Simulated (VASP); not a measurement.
All values below come from PBE GGA, VASP's PBE PAW potentials (set 64) (plane waves; VASP).

VASP input:

INCAR:
```
NELM  =  100   ! most electronic steps
GGA  =  PE   ! PBE
ALGO  =  Normal   ! blocked Davidson
LORBIT  =  11
ENCUT  =  400   ! plane-wave cut-off (eV)
EDIFF  =  1E-6
LMAXMIX  =  4
ISPIN  =  2   ! spin-polarised
ISMEAR  =  0
LASPH  =  .TRUE.   ! aspherical one-centre terms
LCHARG  =  .FALSE.
SIGMA  =  0.2
PREC  =  Accurate
SYSTEM  =  CrCuO2
LREAL  =  .FALSE.   ! projection in real space or not
ISIF  =  2   ! forces and stress, cell fixed
MAGMOM  =  0.0 3.0 0.0 0.0
LWAVE  =  .FALSE.
```

### KPOINTS
```
Automatic mesh
0
Gamma
7 7 7
0 0 0
```

**POSCAR**
```
CrCuO2
1
    1.5036310000     0.8681220000     5.6697060000
   -1.5036310000     0.8681220000     5.6697060000
    0.0000000000    -1.7362440000     5.6697060000
Cu Cr O
1 1 2
Direct
 -0.0049180000  -0.0011080000   0.0006850000
  0.5080360000   0.5071230000   0.4856890000
  0.1086610000   0.0971300000   0.1206370000
  0.8882200000   0.8968550000   0.8929890000
```

POTCAR, in this order: Cu Cr_pv O (PBE.64 set). Program: vasp_std.

Output of the run:

OUTCAR:
```
 ion  position               nearest neighbor table
   1  0.995  0.999  0.001-   4 1.80   3 1.88
   2  0.508  0.507  0.486-   3 1.96   4 1.97   3 1.98   4 2.01   4 2.03   3 2.06
   3  0.109  0.097  0.121-   1 1.88   2 1.96   2 1.98   2 2.06
   4  0.888  0.897  0.893-   1 1.80   2 1.97   2 2.01   2 2.03
  LATTYP: Found a trigonal (rhomboedric) cell.
 ALAT       =     5.9295959489
 COS(alpha) =     0.8713936223
 Subroutine PRICEL returns:
 Original cell was already a primitive cell.
 Subroutine GETGRP returns: Found  1 space group operations
The static configuration has the point symmetry C_1 .
The dynamic configuration has the point symmetry C_1 .
The overall configuration has the point symmetry C_1 .
 Subroutine INISYM returns: Found  1 space group operations
 Subroutine IBZKPT returns following result:
 Found    172 irreducible k-points:

 Following reciprocal coordinates:
            Coordinates               Weight
  0.000000  0.000000  0.000000      1.000000
  0.142857  0.000000  0.000000      2.000000
  0.000000  0.142857  0.000000      2.000000
  0.000000  0.000000  0.142857      2.000000
  0.285714 -0.000000  0.000000      2.000000
 -0.000000  0.285714  0.000000      2.000000
  0.000000  0.000000  0.285714      2.000000
  0.428571  0.000000  0.000000      2.000000
  0.000000  0.428571  0.000000      2.000000
  0.000000  0.000000  0.428571      2.000000
  0.142857  0.142857  0.000000      2.000000
 -0.142857  0.000000 -0.142857      2.000000
  0.000000  0.142857  0.142857      2.000000
  0.285714  0.142857  0.000000      2.000000
 -0.285714 -0.000000 -0.142857      2.000000
  0.000000  0.285714  0.142857      2.000000
 -0.142857 -0.285714 -0.000000      2.000000
  0.142857  0.000000  0.285714      2.000000
 -0.000000 -0.142857 -0.285714      2.000000
  0.428571  0.142857 -0.000000      2.000000
...
```

### OSZICAR
```
       N       E                     dE             d eps       ncg     rms          rms(c)
DAV:   1     0.321940945976E+03    0.32194E+03   -0.16303E+04 16680   0.168E+03
DAV:   2    -0.200377919599E+01   -0.32394E+03   -0.30738E+03 16947   0.430E+02
DAV:   3    -0.335629447056E+02   -0.31559E+02   -0.30709E+02 19319   0.144E+02
DAV:   4    -0.345990179354E+02   -0.10361E+01   -0.10342E+01 18163   0.275E+01
DAV:   5    -0.346482322896E+02   -0.49214E-01   -0.49208E-01 22969   0.580E+00    0.236E+01
DAV:   6    -0.304058833924E+02    0.42423E+01   -0.45989E+01 22962   0.112E+02    0.143E+01
DAV:   7    -0.288264928951E+02    0.15794E+01   -0.90639E+00 21702   0.966E+01    0.844E+00
DAV:   8    -0.289174919188E+02   -0.90999E-01   -0.13880E+00 17846   0.770E+00    0.499E+00
DAV:   9    -0.288839529146E+02    0.33539E-01   -0.15467E-01 26311   0.782E+00    0.982E-01
DAV:  10    -0.288832088691E+02    0.74405E-03   -0.58229E-02 21019   0.404E+00    0.518E-01
DAV:  11    -0.288811566215E+02    0.20522E-02   -0.10025E-02 22602   0.282E+00    0.111E-01
DAV:  12    -0.288812745052E+02   -0.11788E-03   -0.14152E-03 22170   0.413E-01    0.119E-01
DAV:  13    -0.288813075671E+02   -0.33062E-04   -0.28614E-04 23587   0.313E-01    0.292E-02
DAV:  14    -0.288813118988E+02   -0.43317E-05   -0.52610E-05 20065   0.111E-01    0.209E-02
DAV:  15    -0.288813141500E+02   -0.22512E-05   -0.66900E-06 19039   0.302E-02    0.627E-03
DAV:  16    -0.288813141165E+02    0.33583E-07   -0.16223E-06 12537   0.144E-02
   1 F= -.28881314E+02 E0= -.28881314E+02  d E =-.978071E-06  mag=     3.0000
```

**OUTCAR**
```
------------------------ aborting loop because EDIFF is reached ----------------------------------------
  FORCE on cell =-STRESS in cart. coord.  units (eV):
  Direction    XX          YY          ZZ          XY          YZ          ZX
  --------------------------------------------------------------------------------------
  Total       -0.8456432     -1.0903197      0.2924444     -0.1466633     -0.2629857      0.3194388
  in kB      -30.5115246    -39.3396620     10.5516409     -5.2917356     -9.4887485     11.5256237
  external PRESSURE =     -19.7665152 kB  Pullay stress =       0.0000000 kB
  volume of cell :       44.41
      direct lattice vectors                 reciprocal lattice vectors
     1.503631000  0.868122000  5.669706000     0.332528393  0.191985305  0.058791996
    -1.503631000  0.868122000  5.669706000    -0.332528393  0.191985305  0.058791996
     0.000000000 -1.736244000  5.669706000     0.000000000 -0.383970609  0.058791996
  FREE ENERGIE OF THE ION-ELECTRON SYSTEM (eV)
  ---------------------------------------------------
  free  energy   TOTEN  =       -28.8813141165 eV

  energy  without entropy=      -28.8813131384  energy(sigma->0) =      -28.88131363

 total charge

# of ion       s       p       d       tot
------------------------------------------
    1        0.436   0.323   9.218   9.977
    2        0.290   6.333   4.081  10.704
    3        1.579   3.504   0.000   5.083
    4        1.579   3.518   0.000   5.097
--------------------------------------------------
tot          3.883  13.678  13.299  30.860

 magnetization (x)

# of ion       s       p       d       tot
------------------------------------------
    1        0.018   0.009   0.001   0.028
    2        0.030   0.027   2.782   2.839
    3       -0.001  -0.004   0.000  -0.005
    4       -0.001  -0.004   0.000  -0.005
--------------------------------------------------
tot          0.046   0.027   2.783   2.856
```
(Selected blocks of OUTCAR.)

File OUTCAR:
```
 val. band max:        5.8343422172   @ k =   0.1429  -0.2857   0.4286

 cond. band min:       6.9643147044   @ k =   0.4286   0.4286   0.1429


 Fermi energy:         6.4197197219

 spin component 1

 k-point     1 :       0.0000    0.0000    0.0000
  band No.  band energies     occupation
      1     -38.5040      1.00000
      2     -38.4537      1.00000
      3     -38.4512      1.00000
      4     -14.3528      1.00000
      5     -12.8540      1.00000
      6      -2.2995      1.00000
      7       0.0409      1.00000
      8       0.0778      1.00000
      9       1.8320      1.00000
     10       2.0310      1.00000
     11       2.9364      1.00000
     12       2.9808      1.00000
     13       3.7336      1.00000
     14       3.7375      1.00000
     15       3.9763      1.00000
     16       4.0057      1.00000
     17       4.7127      1.00000
     18       4.7690      1.00000
     19       5.1253      1.00000
     20       8.0146      0.00000
     21       8.6450      0.00000
     22       8.8001      0.00000
     23      11.3185      0.00000

 k-point     2 :       0.1429    0.0000    0.0000
  band No.  band energies     occupation
      1     -38.4986      1.00000
      2     -38.4843      1.00000
      3     -38.4584      1.00000
      4     -14.1649      1.00000
      5     -12.8768      1.00000
      6      -2.0294      1.00000
      7      -0.3244      1.00000
      8       0.1861      1.00000
      9       1.5581      1.00000
     10       2.2039      1.00000
     11       2.4898      1.00000
     12       2.7772      1.00000
     13       3.7047      1.00000
     14       3.8511      1.00000
     15       3.9711      1.00000
     16       4.0255      1.00000
     17       4.8250      1.00000
     18       5.1643      1.00000
     19       5.2066      1.00000
     20       8.1284      0.00000
     21       8.3925      0.00000
     22       8.6514      0.00000
     23      11.3183      0.00000
...
```

At this cut-off the stress carries a Pulay error, which pulls relaxed volumes low. The moments were started parallel, and other spin orders were not tried in this run.

The structure was generated: CrCuO2 was put into an ordered model structure, which need not be its known phase. The cell was not relaxed at this level, atoms are displaced from their ideal sites.
